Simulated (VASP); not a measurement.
Level of theory: LDA (Ceperley-Alder, Perdew-Zunger), VASP's LDA PAW potentials (set 64) (plane waves; VASP).

The input files of a VASP run:

KPOINTS:
```
Automatic mesh
0
gamma
 3 3 3
```

**INCAR**
```
! general
SYSTEM            =  Al
PREC              =  Accurate
ENCUT             =  400
LREAL             =  .False.
LASPH             =  .True.

! electronic loop
EDIFF             =  1E-7
NELM              =  100
ALGO              =  Normal

! smearing
ISMEAR            =  1
SIGMA             =  0.1

! ions
IBRION            =  6
NSW               =  1
ISIF              =  2
POTIM             =  0.015
NFREE             =  2

! output
LWAVE             =  .False.
LCHARG            =  .False.

! other
LPHON_DISPERSION  =  .True.
```

**QPOINTS**
```
k-points along high-symmetry lines
8
Line-mode
Cartesian
  0.000000   0.000000   0.000000 ! GAMMA
  0.176939   0.102155   0.000000 ! M

  0.176939   0.102155   0.000000 ! M
  0.117959   0.204311   0.000000 ! K

  0.117959   0.204311   0.000000 ! K
  0.000000   0.000000   0.000000 ! GAMMA

  0.000000   0.000000   0.000000 ! GAMMA
  0.000000   0.000000   0.108626 ! A

  0.000000   0.000000   0.108626 ! A
  0.176939   0.102155   0.108626 ! L

  0.176939   0.102155   0.108626 ! L
  0.117959   0.204311   0.108626 ! H

  0.117959   0.204311   0.108626 ! H
  0.000000   0.000000   0.108626 ! A

  0.176939   0.102155   0.108626 ! L
  0.176939   0.102155   0.000000 ! M

  0.117959   0.204311   0.108626 ! H
  0.117959   0.204311   0.000000 ! K
```

File POSCAR:
```
Al
1.0
 11.3033621624   0.0000000000   0.0000000000
 -5.6516810812   9.7889995628   0.0000000000
  0.0000000000   0.0000000000   9.2058915950
Al
64
Direct
  0.1666667500   0.0833332500   0.3750000000
  0.1666667500   0.0833332500   0.8750000000
  0.1666667500   0.3333332500   0.3750000000
  0.1666667500   0.3333332500   0.8750000000
  0.1666667500   0.5833332500   0.3750000000
  0.1666667500   0.5833332500   0.8750000000
  0.1666667500   0.8333332500   0.3750000000
  0.1666667500   0.8333332500   0.8750000000
  0.4166667500   0.0833332500   0.3750000000
  0.4166667500   0.0833332500   0.8750000000
  0.4166667500   0.3333332500   0.3750000000
  0.4166667500   0.3333332500   0.8750000000
  0.4166667500   0.5833332500   0.3750000000
  0.4166667500   0.5833332500   0.8750000000
  0.4166667500   0.8333332500   0.3750000000
  0.4166667500   0.8333332500   0.8750000000
  0.6666667500   0.0833332500   0.3750000000
  0.6666667500   0.0833332500   0.8750000000
  0.6666667500   0.3333332500   0.3750000000
  0.6666667500   0.3333332500   0.8750000000
  0.6666667500   0.5833332500   0.3750000000
  0.6666667500   0.5833332500   0.8750000000
  0.6666667500   0.8333332500   0.3750000000
  0.6666667500   0.8333332500   0.8750000000
  0.9166667500   0.0833332500   0.3750000000
  0.9166667500   0.0833332500   0.8750000000
  0.9166667500   0.3333332500   0.3750000000
  0.9166667500   0.3333332500   0.8750000000
  0.9166667500   0.5833332500   0.3750000000
  0.9166667500   0.5833332500   0.8750000000
  0.9166667500   0.8333332500   0.3750000000
  0.9166667500   0.8333332500   0.8750000000
  0.0833332500   0.1666667500   0.1250000000
  0.0833332500   0.1666667500   0.6250000000
  0.0833332500   0.4166667500   0.1250000000
  0.0833332500   0.4166667500   0.6250000000
  0.0833332500   0.6666667500   0.1250000000
  0.0833332500   0.6666667500   0.6250000000
  0.0833332500   0.9166667500   0.1250000000
  0.0833332500   0.9166667500   0.6250000000
  0.3333332500   0.1666667500   0.1250000000
  0.3333332500   0.1666667500   0.6250000000
  0.3333332500   0.4166667500   0.1250000000
  0.3333332500   0.4166667500   0.6250000000
  0.3333332500   0.6666667500   0.1250000000
  0.3333332500   0.6666667500   0.6250000000
  0.3333332500   0.9166667500   0.1250000000
  0.3333332500   0.9166667500   0.6250000000
  0.5833332500   0.1666667500   0.1250000000
  0.5833332500   0.1666667500   0.6250000000
  0.5833332500   0.4166667500   0.1250000000
  0.5833332500   0.4166667500   0.6250000000
  0.5833332500   0.6666667500   0.1250000000
  0.5833332500   0.6666667500   0.6250000000
  0.5833332500   0.9166667500   0.1250000000
  0.5833332500   0.9166667500   0.6250000000
  0.8333332500   0.1666667500   0.1250000000
  0.8333332500   0.1666667500   0.6250000000
  0.8333332500   0.4166667500   0.1250000000
  0.8333332500   0.4166667500   0.6250000000
  0.8333332500   0.6666667500   0.1250000000
  0.8333332500   0.6666667500   0.6250000000
  0.8333332500   0.9166667500   0.1250000000
  0.8333332500   0.9166667500   0.6250000000
```

POTCAR, in this order: Al (LDA.64 set). Program: vasp_std.

What VASP printed:

File OSZICAR:
```
       N       E                     dE             d eps       ncg     rms          rms(c)
DAV:   1     0.207181783195E+03    0.20718E+03   -0.58103E+04  1548   0.982E+02
DAV:   2    -0.238510916813E+03   -0.44569E+03   -0.41896E+03  1795   0.141E+02
DAV:   3    -0.267301972695E+03   -0.28791E+02   -0.27002E+02  1864   0.284E+01
DAV:   4    -0.268059367469E+03   -0.75739E+00   -0.74417E+00  1816   0.453E+00
DAV:   5    -0.268073828565E+03   -0.14461E-01   -0.14417E-01  1832   0.587E-01    0.113E+01
DAV:   6    -0.266835708389E+03    0.12381E+01   -0.16877E-01  1784   0.825E-01    0.635E+00
DAV:   7    -0.266055809719E+03    0.77990E+00   -0.34028E-01  1696   0.114E+00    0.944E-01
DAV:   8    -0.266042273035E+03    0.13537E-01   -0.92377E-03  1880   0.187E-01    0.797E-02
DAV:   9    -0.266042260363E+03    0.12673E-04   -0.46473E-05  1880   0.157E-02    0.945E-03
DAV:  10    -0.266042256553E+03    0.38102E-05   -0.18711E-06  1888   0.326E-03    0.254E-03
DAV:  11    -0.266042256275E+03    0.27756E-06   -0.10148E-07  1200   0.697E-04    0.315E-04
DAV:  12    -0.266042256275E+03    0.15916E-09   -0.12677E-08  1088   0.343E-04
   1 F= -.26604226E+03 E0= -.26605211E+03  d E =0.295563E-01
 Found     2 degrees of freedom:
       N       E                     dE             d eps       ncg     rms          rms(c)
DAV:   1    -0.266041779956E+03    0.47632E-03   -0.26640E-02  2723   0.373E-01    0.504E-02
DAV:   2    -0.266041754020E+03    0.25936E-04   -0.10674E-03  2960   0.778E-02    0.304E-02
DAV:   3    -0.266041744008E+03    0.10011E-04   -0.48573E-05  3031   0.153E-02    0.171E-02
DAV:   4    -0.266041741312E+03    0.26959E-05   -0.97188E-06  2960   0.596E-03    0.799E-03
DAV:   5    -0.266041741196E+03    0.11606E-06   -0.12455E-06  3054   0.235E-03    0.210E-03
DAV:   6    -0.266041741202E+03   -0.55188E-08   -0.79412E-08  1688   0.671E-04
   2 F= -.26604174E+03 E0= -.26605159E+03  d E =0.295521E-01
       N       E                     dE             d eps       ncg     rms          rms(c)
DAV:   1    -0.266041966047E+03   -0.22485E-03   -0.85586E-02  2638   0.634E-01    0.935E-02
DAV:   2    -0.266041790302E+03    0.17574E-03   -0.36720E-03  2944   0.143E-01    0.576E-02
DAV:   3    -0.266041750878E+03    0.39424E-04   -0.20224E-04  3055   0.306E-02    0.312E-02
DAV:   4    -0.266041741636E+03    0.92425E-05   -0.37311E-05  2968   0.118E-02    0.143E-02
DAV:   5    -0.266041741286E+03    0.34974E-06   -0.43324E-06  3056   0.442E-03    0.396E-03
DAV:   6    -0.266041741305E+03   -0.18642E-07   -0.28100E-07  2184   0.123E-03
   3 F= -.26604174E+03 E0= -.26605159E+03  d E =0.295521E-01
       N       E                     dE             d eps       ncg     rms          rms(c)
DAV:   1    -0.266041768296E+03   -0.27010E-04   -0.52968E-02  1856   0.515E-01    0.569E-02
DAV:   2    -0.266041789137E+03   -0.20841E-04   -0.18922E-03  2132   0.105E-01    0.362E-02
DAV:   3    -0.266041756885E+03    0.32253E-04   -0.65594E-05  2140   0.180E-02    0.207E-02
DAV:   4    -0.266041730552E+03    0.26332E-04   -0.38302E-05  2076   0.116E-02    0.772E-03
DAV:   5    -0.266041722202E+03    0.83501E-05   -0.16459E-05  2179   0.797E-03    0.232E-03
DAV:   6    -0.266041718921E+03    0.32815E-05   -0.58519E-06  2164   0.508E-03    0.135E-03
DAV:   7    -0.266041717494E+03    0.14266E-05   -0.21312E-06  2204   0.322E-03    0.738E-04
DAV:   8    -0.266041716678E+03    0.81583E-06   -0.85458E-07  2044   0.217E-03    0.322E-04
DAV:   9    -0.266041716143E+03    0.53564E-06   -0.60840E-07  1852   0.187E-03    0.250E-04
DAV:  10    -0.266041715950E+03    0.19213E-06   -0.34359E-07  1754   0.140E-03    0.117E-04
DAV:  11    -0.266041715903E+03    0.47749E-07   -0.89858E-08  1129   0.739E-04
   4 F= -.26604172E+03 E0= -.26605157E+03  d E =0.295477E-01
       N       E                     dE             d eps       ncg     rms          rms(c)
DAV:   1    -0.266041884819E+03   -0.16887E-03   -0.95025E-02  1840   0.665E-01    0.950E-02
DAV:   2    -0.266041761984E+03    0.12283E-03   -0.37681E-03  2042   0.141E-01    0.580E-02
DAV:   3    -0.266041725575E+03    0.36409E-04   -0.17855E-04  2179   0.279E-02    0.324E-02
DAV:   4    -0.266041716185E+03    0.93897E-05   -0.33797E-05  2091   0.110E-02    0.131E-02
DAV:   5    -0.266041715899E+03    0.28637E-06   -0.39926E-06  2123   0.426E-03    0.381E-03
DAV:   6    -0.266041715911E+03   -0.11948E-07   -0.27706E-07  1700   0.122E-03
   5 F= -.26604172E+03 E0= -.26605157E+03  d E =0.295478E-01
```

OUTCAR:
```
------------------------ aborting loop because EDIFF is reached ----------------------------------------
  FORCE on cell =-STRESS in cart. coord.  units (eV):
  Direction    XX          YY          ZZ          XY          YZ          ZX
  --------------------------------------------------------------------------------------
  Total       -4.6793637     -4.6793645      6.9893323      0.0000000      0.0000000      0.0000000
  in kB       -7.3601316     -7.3601328     10.9934616      0.0000000      0.0000000      0.0000000
  external PRESSURE =      -1.2422676 kB  Pullay stress =       0.0000000 kB
  volume of cell :     1018.62
      direct lattice vectors                 reciprocal lattice vectors
    11.303362162  0.000000000  0.000000000     0.088469252  0.051077743  0.000000000
    -5.651681081  9.788999563  0.000000000     0.000000000  0.102155485  0.000000000
     0.000000000  0.000000000  9.205891595     0.000000000  0.000000000  0.108626089
 POSITION                                       TOTAL-FORCE (eV/Angst)
 -----------------------------------------------------------------------------------
      1.41292      0.81575      3.43721         0.000000      0.000000      0.072147
      1.41292      0.81575      8.05516         0.000000      0.000000     -0.000211
      0.00000      3.26300      3.45221         0.000030     -0.000065      0.001462
      0.00000      3.26300      8.05516         0.000002      0.000005     -0.000091
     -1.41292      5.71025      3.45221         0.000001      0.000001     -0.000584
     -1.41292      5.71025      8.05516        -0.000000     -0.000000      0.000670
     -2.82584      8.15750      3.45221        -0.000041      0.000059      0.001462
     -2.82584      8.15750      8.05516         0.000006     -0.000001     -0.000091
      4.23876      0.81575      3.45221        -0.000071      0.000006      0.001462
      4.23876      0.81575      8.05516         0.000004     -0.000004     -0.000091
      2.82584      3.26300      3.45221        -0.000030     -0.000065      0.001462
      2.82584      3.26300      8.05516        -0.000002      0.000005     -0.000091
      1.41292      5.71025      3.45221         0.000000     -0.000004     -0.000335
      1.41292      5.71025      8.05516         0.000000      0.000007      0.000422
      0.00000      8.15750      3.45221        -0.000003      0.000002     -0.000335
      0.00000      8.15750      8.05516         0.000006     -0.000004      0.000422
      7.06460      0.81575      3.45221         0.000000     -0.000001     -0.000584
      7.06460      0.81575      8.05516         0.000000      0.000001      0.000670
      5.65168      3.26300      3.45221        -0.000007     -0.000004     -0.000336
      5.65168      3.26300      8.05516         0.000002      0.000001      0.000421
      4.23876      5.71025      3.45221        -0.000001      0.000001     -0.000584
      4.23876      5.71025      8.05516         0.000000     -0.000000      0.000670
      2.82584      8.15750      3.45221         0.000003      0.000002     -0.000335
      2.82584      8.15750      8.05516        -0.000006     -0.000004      0.000422
      9.89044      0.81575      3.45221         0.000071      0.000006      0.001462
      9.89044      0.81575      8.05516        -0.000004     -0.000004     -0.000091
      8.47752      3.26300      3.45221         0.000007     -0.000004     -0.000336
      8.47752      3.26300      8.05516        -0.000002      0.000001      0.000421
      7.06460      5.71025      3.45221         0.000000      0.000008     -0.000336
      7.06460      5.71025      8.05516         0.000000     -0.000002      0.000421
      5.65168      8.15750      3.45221         0.000041      0.000059      0.001462
      5.65168      8.15750      8.05516        -0.000006     -0.000001     -0.000091
     -0.00000      1.63150      1.15074        -0.009539      0.005508     -0.013758
     -0.00000      1.63150      5.75368         0.008988     -0.005189     -0.013066
     -1.41292      4.07875      1.15074         0.000109     -0.000134      0.000324
     -1.41292      4.07875      5.75368        -0.000112      0.000113      0.000324
     -2.82584      6.52600      1.15074        -0.000061      0.000162      0.000324
     -2.82584      6.52600      5.75368         0.000042     -0.000154      0.000324
     -4.23876      8.97325      1.15074         0.000000     -0.011015     -0.013758
     -4.23876      8.97325      5.75368        -0.000000      0.010379     -0.013066
      2.82584      1.63150      1.15074         0.009539      0.005508     -0.013758
      2.82584      1.63150      5.75368        -0.008988     -0.005189     -0.013066
      1.41292      4.07875      1.15074        -0.000000      0.001620     -0.000748
      1.41292      4.07875      5.75368         0.000000     -0.001610     -0.000751
     -0.00000      6.52600      1.15074        -0.000144     -0.000083     -0.000082
     -0.00000      6.52600      5.75368         0.000153      0.000089     -0.000083
     -1.41292      8.97325      1.15074         0.001403     -0.000810     -0.000748
     -1.41292      8.97325      5.75368        -0.001395      0.000805     -0.000751
      5.65168      1.63150      1.15074        -0.000171     -0.000028      0.000324
      5.65168      1.63150      5.75368         0.000154      0.000041      0.000324
      4.23876      4.07875      1.15074        -0.000109     -0.000134      0.000324
      4.23876      4.07875      5.75368         0.000112      0.000113      0.000324
      2.82584      6.52600      1.15074         0.000144     -0.000083     -0.000082
      2.82584      6.52600      5.75368        -0.000153      0.000089     -0.000083
      1.41292      8.97325      1.15074         0.000000      0.000166     -0.000082
      1.41292      8.97325      5.75368         0.000000     -0.000177     -0.000083
      8.47752      1.63150      1.15074         0.000171     -0.000028      0.000324
      8.47752      1.63150      5.75368        -0.000154      0.000041      0.000324
      7.06460      4.07875      1.15074         0.000000      0.000000      0.000316
      7.06460      4.07875      5.75368         0.000000      0.000000      0.000326
      5.65168      6.52600      1.15074         0.000061      0.000162      0.000324
      5.65168      6.52600      5.75368        -0.000042     -0.000154      0.000324
      4.23876      8.97325      1.15074        -0.001403     -0.000810     -0.000748
      4.23876      8.97325      5.75368         0.001395      0.000805     -0.000751
 -----------------------------------------------------------------------------------
    total drift:                                0.001447     -0.000999     -0.000028
  FREE ENERGIE OF THE ION-ELECTRON SYSTEM (eV)
  ---------------------------------------------------
  free  energy   TOTEN  =      -266.0417159109 eV

  energy  without entropy=     -266.0712636815  energy(sigma->0) =     -266.05156517
```
(Selected blocks of OUTCAR.)

The cell is a 4×4×2 supercell of hcp aluminium, not of the fcc ground state.
